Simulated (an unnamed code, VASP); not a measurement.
**Ag3TeF (antiperovskite type (invented)): VASP beside the unnamed code**

Wanted: the spread between two codes on one cell, functional and k mesh. The cell is generated by rule, not measured, and may not be a known phase. The two relaxations start from unlike cells of this crystal (the structure described is the unnamed code's start), so only their ends are compared.

Main program and level: unnamed code; plane waves, with VASP 6.6.1 beside it; PBEsol, spin-orbit coupling.

## (1) The structure

Symmetry: Pm-3m, No. 221, cubic system. Conventional cell: a = 6.720 Å, b = 6.720 Å, c = 6.720 Å, α = 90.00°, β = 90.00°, γ = 90.00°. Nearest to F lie 12 Ag at 4.75 Å. Nearest to Te lie 6 Ag at 3.36 Å. Ag has 2 Te at 3.36 Å nearest. Farther neighbours and most contacts between anions are not listed.

Structure file:

```cif
data_structure
_symmetry_space_group_name_H-M 'Pm-3m'
_symmetry_Int_Tables_number 221
_cell_length_a 6.7200
_cell_length_b 6.7200
_cell_length_c 6.7200
_cell_angle_alpha 90.000
_cell_angle_beta 90.000
_cell_angle_gamma 90.000
_cell_volume 303.46
loop_
_atom_site_label
_atom_site_type_symbol
_atom_site_symmetry_multiplicity
_atom_site_Wyckoff_symbol
_atom_site_fract_x
_atom_site_fract_y
_atom_site_fract_z
_atom_site_occupancy
F1 F 1 a 0.00000 0.00000 0.00000 1
Te1 Te 1 b 0.50000 0.50000 0.50000 1
Ag1 Ag 3 c 0.50000 0.50000 0.00000 1
```

## (2) the unnamed code: relaxation of cell and atoms, PBEsol, spin-orbit coupling

The unnamed code runs on its fully relativistic PAW (standard-fr) files.

The relaxed volume is the usual yardstick between codes: in a stiff, nearly cubic crystal its relative difference is about their pressure difference at one cell divided by the bulk modulus.

Contents of input.yaml:

```yaml
crystal:
  lattice:
    - [6.72, 0.0, 0.0]
    - [0.0, 6.72, 0.0]
    - [0.0, 0.0, 6.72]
  atoms:
    - { symbol: F, position: [0.0, 0.0, 0.0] }
    - { symbol: Te, position: [0.5, 0.5, 0.5] }
    - { symbol: Ag, position: [0.5, 0.5, 0.0] }
    - { symbol: Ag, position: [0.5, 0.0, 0.5] }
    - { symbol: Ag, position: [0.0, 0.5, 0.5] }
kpoints:
  mp_grid: { grid: [6, 6, 6] }
hamiltonian:
  xc: pbesol
  pseudopotentials: { kind: paw_fr }
scf:
  occupations: { method: gaussian, width: 0.1 }
output:
  forces: true
  stress: true
  eigenvalues: true
magnetization:
  noncollinear: true
  spin_orbit: true
relax:
  adjacent_minimum: "off"
  f_tol: 0.005
  max_steps: 80
  cell: { stress_tol: 0.05 }
```

Launch:

```bash
$ dft run input.yaml --threads 16 --pin off --max-ram 61440MiB --backend cuda --events-out ev --progress --plain --runs-dir out --max-vram 78GiB
```

Numbers of over 12 decimals in the logs are rounded to 6 here.

Output:

```text
Engine: dft, aarch64-unknown-linux-gnu
Pseudopotentials: kind: paw_fr
Pseudopotential: F, paw_fr, valence charge 7, recommended cutoff 420 eV (normal), F.paw#standard-fr
Pseudopotential: Te, paw_fr, valence charge 16, recommended cutoff 420 eV (normal), Te.paw#standard-fr
Pseudopotential: Ag, paw_fr, valence charge 19, recommended cutoff 420 eV (normal), Ag.paw#standard-fr
Functional definition: PBEsol
  exchange = pbesol_x
  correlation = pbesol_c
non-collinear run that drives no moment, with spin-orbit: no starting moment large enough to seed its density (crystal.atoms[].spin), no starting occupations that ask for one, no magnetisation constraint and no magnetic field, so the semilocal B_xc is pinned to zero
concurrent solve slots: 10 of 16 are kept, ahead of what memory takes: no pass of the eigensolver takes more rounds on 10
[...]
Crystal: 5 atoms, lattice volume = 303.464 Å³
Basis set: ecut = 420 eV, 6031 PW (Γ), exchange–correlation on 90×90×90 points (8 copies of the dense FFT grid, shifted against one another)
Bands: 96, of which v1, the nominal top of the filled ones, is band 80 counted from 1 (79 counted from 0)
Symmetry: 48 space group operations + 48 with time reversal
Magnetic group: BNS 221.93 (UNI 1595), of the structure as read, at distance tolerance 6.7e-5 Å
k-points: 20 of 216
Projection manifold: j_resolved (fully-relativistic pseudo-atomic orbitals)
Non-local potential: F, projectors of the file, l = 0: 2, l = 1: 4, l = 2: 2
Non-local potential: Te, projectors of the file, l = 0: 2, l = 1: 4, l = 2: 4, l = 3: 4
Non-local potential: Ag, projectors of the file, l = 0: 3, l = 1: 4, l = 2: 4, l = 3: 2
PAW form: soft (Blöchl's): semilocal exchange-correlation on the pseudo side does not see the compensation charge
PAW frozen core: F, regenerated for the run's functional, and the local potential with it (the file was generated under x = pbe(κ = 0.804, μ = 0.219515), c = pbe(β = 0.066725))
PAW frozen core: Te, regenerated for the run's functional, and the local potential with it (the file was generated under x = pbe(κ = 0.804, μ = 0.219515), c = pbe(β = 0.066725))
PAW frozen core: Ag, regenerated for the run's functional, and the local potential with it (the file was generated under x = pbe(κ = 0.804, μ = 0.219515), c = pbe(β = 0.066725))
PAW one-centre angular grid: F, 110 points (default); XC on 64 Gauss nodes
PAW one-centre angular grid: Te, 590 points (default); XC on 64 Gauss nodes
PAW one-centre angular grid: Ag, 590 points (default); XC on 96 Gauss nodes
Initial density: superposition of atomic densities (chi_scale 0.1, normalization cell), built separately for each of the 2 bonded fragments (scf.initial_density.interfragment_charge_transfer: auto; true builds it for the cell as a whole; a typed value also counts as a typed key of the start: scf.initial_density.chi_scale says what that changes, if anything)
Initial wavefunctions: pseudopotential atomic-orbital guess
[...]
Functional: x = pbesol(κ = 0.804, μ = 0.123457), c = pbesol(β = 0.046)
SCF iter   1: F=—  HF=-30273.951422 eV  |F-HF|=—  |Δ(HF+E_count)|=         —  Δρ=4.31e-2  dr2=9.20e0  dr2_m=0.00e0 (ungated)  ethr=3.10e-3  |M|=0.00e0 ∫|m|=0.00e0 μB  |m|>n=0.0e0 m-floor=0.0e0 τ_xc=0.0e0  β_m=0.30  ⟨swp⟩=9.0  Hψ=4722  notcnv=0  defer=24
preconditioner: auto → Resta (q_TF=auto, 2.185 Å⁻¹)  ε∞=5.7  [insulator: Δε(μ)=0.825 eV  Ē_g=6.557 eV  σ=0.100 eV  W_gap=1.00  n_scr=56 (ndim 8)  ℏωp=14.1 eV  f_vac=0.456  D(μ)=0.00/eV (n_scr^D=0)  ε∞_Penn≈5.7]
spin=Noncollinear: Resta preconditioning applied to the charge; magnetization (m_x, m_y, m_z) channels mix plain (no charge-response kernel on spin).
SCF iter   2: F=—  HF=-30271.821928 eV  |F-HF|=—  |Δ(HF+E_count)|=    2.13e0  Δρ=1.99e-2  dr2=4.17e0  dr2_m=0.00e0 (ungated)  ethr=3.10e-3  |M|=0.00e0 ∫|m|=0.00e0 μB  |m|>n=0.0e0 m-floor=0.0e0 τ_xc=0.0e0  β_m=0.48  ⟨swp⟩=2.0  Hψ=1589  notcnv=0  defer=168
[...]
SCF 1 converged in 17 iterations: F = -30270.104101 eV  dr2 = 2.86e-9
[...]
relax step   2: F+E_penalty+E_count = -30271.27733005 eV  Δ(F+E_penalty+E_count) = -1.173e0 eV  max|allowed force component| = 1.802e-29 eV/Å  Δτ_max = 0.0000 Å  P = -4.745 GPa  Ω = 261.211 Å³  energy of the carried Pulay correction = +1.576e-2 eV  (13 SCF iters, dr2 threshold 5.00e-7 eV, accepted)
[...]
relax step   5: F+E_penalty+E_count = -30274.64984345 eV  Δ(F+E_penalty+E_count) = -9.594e-1 eV  max|allowed force component| = 4.216e-29 eV/Å  Δτ_max = 0.0000 Å  P = -3.944 GPa  Ω = 158.305 Å³  energy of the carried Pulay correction = +6.617e-2 eV  (10 SCF iters, dr2 threshold 5.00e-7 eV, accepted)
[...]
relax step   8: F+E_penalty+E_count = -30274.96670878 eV  Δ(F+E_penalty+E_count) = -5.113e-3 eV  max|allowed force component| = 9.874e-30 eV/Å  Δτ_max = 0.0000 Å  P = -0.040 GPa  Ω = 137.262 Å³  energy of the carried Pulay correction = +7.926e-2 eV  (6 SCF iters, dr2 threshold 5.00e-7 eV, accepted)
[...]
relax step  11: F+E_penalty+E_count = -30274.95470018 eV  Δ(F+E_penalty+E_count) = +3.953e-4 eV  max|allowed force component| = 2.520e-29 eV/Å  Δτ_max = 0.0000 Å  P = -0.005 GPa  Ω = 136.786 Å³  stress off target by 4.95e-3 GPa  SCF on the basis re-selected at this cell (its energy is not comparable with the rows above)  (7 SCF iters)
[...]
-0.004953      -0.000000       0.000000
       -0.000000      -0.004953       0.000000
        0.000000       0.000000      -0.004953
  P = ⅓ Tr σ = -0.0050 GPa (-0.050 kbar)
--- Band table (eV; the first three rows and the last of 20) ---
  k-point 0: bands = ["-84.7152", "-84.7152", "-84.7148", "-84.7148", "-84.7148", "-84.7148", "-51.8120", "-51.8120", "-51.8120", "-51.8120", "-51.8091", "-51.8091", "-46.7895", "-46.7895", "-46.7842", "-46.7842", "-46.7842", "-46.7842", "-46.5991", "-46.5991", "-46.5991", "-46.5991", "-46.5986", "-46.5986", "-31.4731", "-31.4731", "-31.4731", "-31.4731", "-30.0170", "-30.0170", "-30.0170", "-30.0170", "-29.9894", "- [...]
  k-point 1: bands = ["-84.7152", "-84.7152", "-84.7148", "-84.7148", "-84.7148", "-84.7148", "-51.8120", "-51.8120", "-51.8119", "-51.8119", "-51.8093", "-51.8093", "-46.7893", "-46.7893", "-46.7846", "-46.7846", "-46.7842", "-46.7842", "-46.5991", "-46.5991", "-46.5991", "-46.5991", "-46.5987", "-46.5987", "-31.4730", "-31.4730", "-31.4723", "-31.4723", "-30.0170", "-30.0170", "-30.0159", "-30.0159", "-29.9893", "- [...]
  k-point 2: bands = ["-84.7151", "-84.7151", "-84.7149", "-84.7149", "-84.7148", "-84.7148", "-51.8120", "-51.8120", "-51.8115", "-51.8115", "-51.8098", "-51.8098", "-46.7886", "-46.7886", "-46.7858", "-46.7858", "-46.7842", "-46.7842", "-46.5992", "-46.5992", "-46.5991", "-46.5991", "-46.5988", "-46.5988", "-31.4730", "-31.4730", "-31.4708", "-31.4708", "-30.0169", "-30.0169", "-30.0138", "-30.0138", "-29.9892", "- [...]
  k-point 19: bands = ["-84.7150", "-84.7150", "-84.7149", "-84.7149", "-84.7149", "-84.7149", "-51.8116", "-51.8116", "-51.8111", "-51.8111", "-51.8111", "-51.8111", "-46.7898", "-46.7898", "-46.7855", "-46.7855", "-46.7855", "-46.7855", "-46.6017", "-46.6017", "-46.5977", "-46.5977", "-46.5977", "-46.5977", "-31.4684", "-31.4684", "-31.4684", "-31.4684", "-30.0104", "-30.0104", "-30.0104", "-30.0104", "-29.9885", " [...]
--- Relaxed structure (9 steps of the walk, 9 accepted, 2 SCFs on fresh bases) ---
  F+E_penalty+E_count = -30274.95470018 eV   max|allowed force component| = 2.520e-29 eV/Å   (the final SCF, on the basis selected at the relaxed cell)
  cell:  # Å, volume = 136.7863 Å³
    - [5.152455, 0, 0]
    - [0, 5.152455, 0]
    - [0, 0, 5.152455]
  atoms:
    - { symbol: F, position: [0, 0, 0] }
    - { symbol: Te, position: [0.5, 0.5, 0.5] }
    - { symbol: Ag, position: [0.5, 0.5, 0] }
    - { symbol: Ag, position: [0.5, 0, 0.5] }
    - { symbol: Ag, position: [0, 0.5, 0.5] }
```

Run time: 12 s. Hardware: 1 × NVIDIA GB200 (shared by up to 2 runs) with 16 threads of Arm Neoverse V2, shared host; peak memory 1.3 GiB.

(Continued in part 2 of 2.)

[Lines on the potential files, build, host, timing and source positions are cut from VASP's logs without a mark.]

[Logs are printed without paths, hosts, clocks, repeated set-up lines and the standing remarks that a program may print on its own settings, such as how far it seeks lower states.]

[Hosts, paths, dates, database ids (printed as entryN), source tags and the programs' standing remarks are cut or masked in the printed files.]

[VASP runs that did not converge can be left out without a line of their own.]
